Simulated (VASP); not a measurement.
Here is the system:

```
CELL_PARAMETERS angstrom
     -1.64320     1.58000     1.64320
      1.64320    -1.58000     1.64320
      1.64320     1.58000    -1.64320
ATOMIC_POSITIONS crystal
  Mo 0.00000 0.00000 0.00000
```

All values below come from PBE GGA, VASP's PBE PAW potentials (set 64) (plane waves; VASP). Numerical set-up: 480 eV cut-off, 16×16×16 Γ-centred mesh, first-order Methfessel-Paxton smearing of 0.10 eV, potentials Mo_sv.

Estimate the energy per atom (σ→0), pressure, band gap (on the k-mesh) with the smallest direct gap where there is one.

```json
{
  "band gap (on the k-mesh)": "none (metal, semimetal or under 0.01 eV)",
  "energy per atom (σ→0)": "-10856 meV/atom",
  "pressure": "-16.59 GPa"
}
```

Only differences to runs with the same potentials and settings are physical.

The compound is Mo in the bcc structure. This cell was strained or had an atom moved on purpose.
